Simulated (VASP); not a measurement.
**CdSe in VASP: how settings move the PBE single point**

The PBE single point of CdSe built on the zincblende prototype, under -3.0 % equal strain in all directions is repeated with altered inputs. Which of them can be trusted?

Code: VASP 6.6.1. PAW datasets, plane waves. No spin polarisation and no zero-point or thermal motion.

## (1) Starting point

The cell comes from an earlier relaxation with r2SCAN in another program.

The symmetry is F-43m (No. 216, cubic); a = 5.951 Å in the conventional setting, 26.35 Å³ an atom. Near Cd stand 4 Se at 2.58 Å; near Se stand 4 Cd at 2.58 Å.

Structure file:

```cif
data_structure
_symmetry_space_group_name_H-M 'P 1'
_symmetry_Int_Tables_number 1
_cell_length_a 4.2083
_cell_length_b 4.2083
_cell_length_c 4.2083
_cell_angle_alpha 60.000
_cell_angle_beta 60.000
_cell_angle_gamma 60.000
_cell_volume 52.70
loop_
_atom_site_label
_atom_site_type_symbol
_atom_site_fract_x
_atom_site_fract_y
_atom_site_fract_z
_atom_site_occupancy
Cd1 Cd 0.00000 0.00000 0.00000 1
Se1 Se 0.25000 0.25000 0.25000 1
```

## (2) Reference

Contents of INCAR:

```
ENCUT = 520.000000
SIGMA = 0.020000
EDIFF = 1.00e-07
GGA = PE
PREC = Accurate
IBRION = -1
ISIF = 2
ISMEAR = -1
NBANDS = 16
NELM = 120
NSW = 0
LASPH = .TRUE.
LCHARG = .FALSE.
LWAVE = .FALSE.
LREAL = .FALSE.
```

Contents of KPOINTS:

```
KPOINTS created by Atomic Simulation Environment
0
Gamma
8 8 8
0 0 0
```

Contents of POSCAR:

```
Cd Se
 1.0000000000000000
     0.0000000000000000    2.9757475364000001    2.9757475364000001
     2.9757475364000001    0.0000000000000000    2.9757475364000001
     2.9757475364000001    2.9757475364000001    0.0000000000000000
 Cd  Se
   1   1
Cartesian
  0.0000000000000000  0.0000000000000000  0.0000000000000000
  1.4878737682000001  1.4878737682000001  1.4878737682000001
```

A file KPOINTS_OPT adds named points for the levels; it doesn't enter the self-consistent loop.

Potentials: the recommended PBE PAW datasets, 18 valence electrons.

Started as:

```bash
$ mpirun -np 1 vasp_std
```

The closing lines of the self-consistent loop in OSZICAR:

```text
DAV:  12    -0.535014611150E+01   -0.15585E-06   -0.22935E-06  1160   0.211E-02    0.488E-03
DAV:  13    -0.535014641713E+01   -0.30563E-06   -0.12458E-06  1184   0.955E-03    0.160E-03
DAV:  14    -0.535014644796E+01   -0.30830E-07   -0.33287E-08   864   0.131E-03
   1 F= -.53501464E+01 E0= -.53501464E+01  d E =-.513443E-10
```

Wall time 21 s (1 MPI rank of Intel Xeon Platinum 8488C, shared host); peak memory 0.19 GiB.

Values of the reference: energy (σ→0) -5.3501 eV, pressure 7.60 GPa, gap on the mesh 0.74 eV.

## (3) Try 1

Changes to INCAR since step 2:

```diff
@@ -9,3 +9,2 @@
 NBANDS = 16
-NELM = 120
 NSW = 0
@@ -15 +14,3 @@
 LREAL = .FALSE.
+NELMIN = 8
+NELM = 59
```

KPOINTS is that of step 2.

POSCAR is that of step 2.

Started as:

```bash
$ mpirun -np 1 vasp_std
```

Standard output, without the iteration lines:

```text
POSCAR found type information on POSCAR CdSe
 POSCAR found :  2 types and       2 ions
 LDA part: xc-table for (Slater+PW92), standard interpolation
 POSCAR, INCAR and KPOINTS ok, starting setup
 FFT: planning ... GRIDC
 FFT: planning ... GRID_SOFT
 FFT: planning ... GRID
 WAVECAR not read
 entering main loop
```

OSZICAR:

```text
N       E                     dE             d eps       ncg     rms          rms(c)
DAV:   1     0.112640854570E+03    0.11264E+03   -0.88480E+03   928   0.102E+03
DAV:   2    -0.156980786615E+01   -0.11421E+03   -0.10818E+03  1088   0.255E+02
DAV:   3    -0.570299999271E+01   -0.41332E+01   -0.41263E+01  1184   0.507E+01
DAV:   4    -0.571913575436E+01   -0.16136E-01   -0.16135E-01  1128   0.316E+00
DAV:   5    -0.571923189176E+01   -0.96137E-04   -0.96137E-04  1168   0.213E-01    0.722E+00
DAV:   6    -0.537295463544E+01    0.34628E+00   -0.51635E-01  1360   0.924E+00    0.555E+00
DAV:   7    -0.534911158679E+01    0.23843E-01   -0.16224E-01  1128   0.271E+00    0.226E+00
DAV:   8    -0.534993266175E+01   -0.82107E-03   -0.16257E-02  1056   0.161E+00    0.269E-01
DAV:   9    -0.535003834934E+01   -0.10569E-03   -0.16124E-03  1152   0.554E-01    0.520E-02
DAV:  10    -0.535010347016E+01   -0.65121E-04   -0.17009E-04  1216   0.169E-01    0.408E-02
DAV:  11    -0.535014595565E+01   -0.42485E-04   -0.69084E-05  1104   0.531E-02    0.130E-02
DAV:  12    -0.535014611150E+01   -0.15585E-06   -0.22935E-06  1160   0.211E-02    0.488E-03
DAV:  13    -0.535014641713E+01   -0.30563E-06   -0.12458E-06  1184   0.955E-03    0.160E-03
DAV:  14    -0.535014644796E+01   -0.30830E-07   -0.33287E-08   864   0.131E-03
   1 F= -.53501464E+01 E0= -.53501464E+01  d E =-.513443E-10
```

OUTCAR, selected sections:

```text
k-points           NKPTS =     29   k-points in BZ     NKDIM =     29   number of bands    NBANDS=     16

   NELECT =      18.0000    total number of electrons

   dimension x,y,z NGX =    32 NGY =   32 NGZ =   32
   dimension x,y,z NGXF=    64 NGYF=   64 NGZF=   64

  energy-cutoff  :      520.00
  volume of cell :       52.70
      direct lattice vectors                 reciprocal lattice vectors
     0.000000000  2.975747536  2.975747536    -0.168025007  0.168025007  0.168025007
     2.975747536  0.000000000  2.975747536     0.168025007 -0.168025007  0.168025007
     2.975747536  2.975747536  0.000000000     0.168025007  0.168025007 -0.168025007

 k-points in reciprocal lattice and weights: KPOINTS created by Atomic Simulation Env
   0.00000000  0.00000000  0.00000000       0.002
   0.12500000  0.00000000  0.00000000       0.016
   0.25000000  0.00000000  0.00000000       0.016
   0.37500000  0.00000000  0.00000000       0.016
   0.50000000  0.00000000  0.00000000       0.008
   0.12500000  0.12500000  0.00000000       0.012
   0.25000000  0.12500000  0.00000000       0.047
   0.37500000  0.12500000  0.00000000       0.047
[... 21 more k-points ...]

 E-fermi :   1.8589

 k-point     1 :       0.0000    0.0000    0.0000
  band No.  band energies     occupation
      1     -11.4993      2.00000
      2      -6.6953      2.00000
      3      -6.6953      2.00000
      4      -6.6953      2.00000
      5      -6.2450      2.00000
      6      -6.2450      2.00000
      7       1.4870      2.00000
      8       1.4870      2.00000
      9       1.4870      2.00000
     10       2.2313      0.00000
     11       7.4134      0.00000
     12       7.4134      0.00000
     13       7.4134      0.00000
     14      11.5370      0.00000
     15      12.7338      0.00000
     16      12.7338      0.00000

 k-point     2 :       0.1250    0.0000    0.0000
  band No.  band energies     occupation
      1     -11.4370      2.00000
      2      -6.6748      2.00000
      3      -6.6748      2.00000
      4      -6.6445      2.00000
      5      -6.2463      2.00000
      6      -6.2463      2.00000
      7       0.2292      2.00000
      8       1.3438      2.00000
      9       1.3438      2.00000
     10       3.2311      0.00000
     11       7.2321      0.00000
     12       7.6355      0.00000
     13       7.6355      0.00000
     14      11.9032      0.00000
     15      11.9032      0.00000
     16      12.2228      0.00000

 k-point     3 :       0.2500    0.0000    0.0000
  band No.  band energies     occupation
      1     -11.2845      2.00000
      2      -6.6300      2.00000
      3      -6.6300      2.00000
      4      -6.4634      2.00000
      5      -6.2429      2.00000
      6      -6.2429      2.00000
      7      -1.3547      2.00000
      8       1.0300      2.00000
      9       1.0300      2.00000
     10       3.9062      0.00000
     11       7.5595      0.00000
     12       7.9712      0.00000
     13       7.9712      0.00000
     14      11.6551      0.00000
     15      11.6551      0.00000
     16      11.7244      0.00000

[... the tables of k-points 4 to 29 left out ...]

  Total        2.4986131      2.4986131      2.4986131     -0.0000000     -0.0000000      0.0000000
  in kB       75.9611198     75.9611198     75.9611198     -0.0000000     -0.0000000      0.0000000
  external PRESSURE =      75.9611198 kB  Pullay stress =       0.0000000 kB

 POSITION                                       TOTAL-FORCE (eV/Angst)
 -----------------------------------------------------------------------------------
      0.00000      0.00000      0.00000        -0.000000      0.000000     -0.000000
      1.48787      1.48787      1.48787         0.000000     -0.000000      0.000000
 -----------------------------------------------------------------------------------
    total drift:                               -0.000000     -0.000000     -0.000000

  FREE ENERGIE OF THE ION-ELECTRON SYSTEM (eV)
  ---------------------------------------------------
  free  energy   TOTEN  =        -5.3501464480 eV

  energy  without entropy=       -5.3501464479  energy(sigma->0) =       -5.35014645
```

Wall time 14 s (1 MPI rank of Intel Xeon Platinum 8488C, shared host); peak memory 0.18 GiB.

Changed: NELMIN = 8, NELM = 59. The run ends normally. Against the reference the energy moves by less than 0.1 meV/atom. These tags change the road and not the goal, and the results agree.

## (4) Try 2

Contents of INCAR:

```
SIGMA = 0.020000
EDIFF = 1.00e-07
GGA = PE
PREC = Accurate
IBRION = -1
ISIF = 2
ISMEAR = -1
NBANDS = 16
NSW = 0
LASPH = .TRUE.
LCHARG = .FALSE.
LWAVE = .FALSE.
LREAL = .FALSE.
ENCUT = 300
NELM = 59
```

Contents of KPOINTS:

```
KPOINTS created by Atomic Simulation Environment
0
Gamma
6 6 6
0 0 0
```

POSCAR is that of step 2.

Started as:

```bash
$ mpirun -np 1 vasp_std
```

Printed to the terminal (iteration lines stand in OSZICAR):

```text
POSCAR found type information on POSCAR CdSe
 POSCAR found :  2 types and       2 ions
 LDA part: xc-table for (Slater+PW92), standard interpolation
 POSCAR, INCAR and KPOINTS ok, starting setup
 FFT: planning ... GRIDC
 FFT: planning ... GRID_SOFT
 FFT: planning ... GRID
 WAVECAR not read
 entering main loop
```

OSZICAR:

```text
N       E                     dE             d eps       ncg     rms          rms(c)
DAV:   1     0.716011571771E+02    0.71601E+02   -0.67133E+03   544   0.650E+02
DAV:   2    -0.357573348482E+01   -0.75177E+02   -0.72139E+02   624   0.199E+02
DAV:   3    -0.570814728790E+01   -0.21324E+01   -0.21307E+01   664   0.346E+01
DAV:   4    -0.571455125169E+01   -0.64040E-02   -0.64038E-02   632   0.186E+00
DAV:   5    -0.571458913554E+01   -0.37884E-04   -0.37884E-04   672   0.128E-01    0.740E+00
DAV:   6    -0.536757280562E+01    0.34702E+00   -0.49403E-01   696   0.865E+00    0.566E+00
DAV:   7    -0.534111486665E+01    0.26458E-01   -0.16211E-01   584   0.262E+00    0.223E+00
DAV:   8    -0.534152778824E+01   -0.41292E-03   -0.15609E-02   552   0.148E+00    0.269E-01
DAV:   9    -0.534163247336E+01   -0.10469E-03   -0.15323E-03   592   0.511E-01    0.480E-02
DAV:  10    -0.534169395965E+01   -0.61486E-04   -0.14717E-04   632   0.150E-01    0.400E-02
DAV:  11    -0.534173596098E+01   -0.42001E-04   -0.66063E-05   584   0.495E-02    0.121E-02
DAV:  12    -0.534173621931E+01   -0.25833E-06   -0.19695E-06   624   0.183E-02    0.438E-03
DAV:  13    -0.534173641757E+01   -0.19827E-06   -0.11818E-06   600   0.945E-03    0.150E-03
DAV:  14    -0.534173646908E+01   -0.51501E-07   -0.35551E-08   512   0.126E-03
   1 F= -.53417365E+01 E0= -.53417365E+01  d E =-.127675E-09
```

From OUTCAR:

```text
k-points           NKPTS =     16   k-points in BZ     NKDIM =     16   number of bands    NBANDS=     16

   NELECT =      18.0000    total number of electrons

   dimension x,y,z NGX =    24 NGY =   24 NGZ =   24
   dimension x,y,z NGXF=    48 NGYF=   48 NGZF=   48

  energy-cutoff  :      300.00
  volume of cell :       52.70
      direct lattice vectors                 reciprocal lattice vectors
     0.000000000  2.975747536  2.975747536    -0.168025007  0.168025007  0.168025007
     2.975747536  0.000000000  2.975747536     0.168025007 -0.168025007  0.168025007
     2.975747536  2.975747536  0.000000000     0.168025007  0.168025007 -0.168025007

 k-points in reciprocal lattice and weights: KPOINTS created by Atomic Simulation Env
   0.00000000  0.00000000  0.00000000       0.005
   0.16666667  0.00000000  0.00000000       0.037
   0.33333333  0.00000000  0.00000000       0.037
   0.50000000  0.00000000  0.00000000       0.019
   0.16666667  0.16666667  0.00000000       0.028
   0.33333333  0.16666667  0.00000000       0.111
   0.50000000  0.16666667  0.00000000       0.111
  -0.33333333  0.16666667  0.00000000       0.111
[... 8 more k-points ...]

 E-fermi :   1.8758

 k-point     1 :       0.0000    0.0000    0.0000
  band No.  band energies     occupation
      1     -11.4953      2.00000
      2      -6.6738      2.00000
      3      -6.6738      2.00000
      4      -6.6738      2.00000
      5      -6.2217      2.00000
      6      -6.2217      2.00000
      7       1.4947      2.00000
      8       1.4947      2.00000
      9       1.4947      2.00000
     10       2.2306      0.00000
     11       7.4136      0.00000
     12       7.4136      0.00000
     13       7.4136      0.00000
     14      11.5359      0.00000
     15      12.7451      0.00000
     16      12.7451      0.00000

 k-point     2 :       0.1667    0.0000    0.0000
  band No.  band energies     occupation
      1     -11.3884      2.00000
      2      -6.6393      2.00000
      3      -6.6393      2.00000
      4      -6.5800      2.00000
      5      -6.2230      2.00000
      6      -6.2230      2.00000
      7      -0.2990      2.00000
      8       1.2549      2.00000
      9       1.2549      2.00000
     10       3.5418      0.00000
     11       7.2340      0.00000
     12       7.7668      0.00000
     13       7.7668      0.00000
     14      11.7021      0.00000
     15      11.7021      0.00000
     16      12.1726      0.00000

 k-point     3 :       0.3333    0.0000    0.0000
  band No.  band energies     occupation
      1     -11.1704      2.00000
      2      -6.5819      2.00000
      3      -6.5819      2.00000
      4      -6.2333      2.00000
      5      -6.2099      2.00000
      6      -6.2099      2.00000
      7      -2.2988      2.00000
      8       0.8346      2.00000
      9       0.8346      2.00000
     10       3.9922      0.00000
     11       8.0162      0.00000
     12       8.0162      0.00000
     13       8.2310      0.00000
     14      11.4546      0.00000
     15      12.1826      0.00000
     16      12.1826      0.00000

[... the tables of k-points 4 to 16 left out ...]

  Total        2.4927148      2.4927148      2.4927148      0.0000000      0.0000000     -0.0000000
  in kB       75.7818021     75.7818021     75.7818021      0.0000000      0.0000000     -0.0000000
  external PRESSURE =      75.7818021 kB  Pullay stress =       0.0000000 kB

 POSITION                                       TOTAL-FORCE (eV/Angst)
 -----------------------------------------------------------------------------------
      0.00000      0.00000      0.00000        -0.000000     -0.000000     -0.000000
      1.48787      1.48787      1.48787         0.000000      0.000000      0.000000
 -----------------------------------------------------------------------------------
    total drift:                               -0.000003     -0.000003     -0.000003

  FREE ENERGIE OF THE ION-ELECTRON SYSTEM (eV)
  ---------------------------------------------------
  free  energy   TOTEN  =        -5.3417364691 eV

  energy  without entropy=       -5.3417364689  energy(sigma->0) =       -5.34173647
```

It took 5.3 s on 1 MPI rank of Intel Xeon Platinum 8488C, shared host; peak memory 0.13 GiB.

Changed: ENCUT = 300, NELM = 59, mesh 6×6×6. The run ends normally. Against the reference the energy moves by +4.2 meV/atom.

(Part 1 of 2 ends here.)
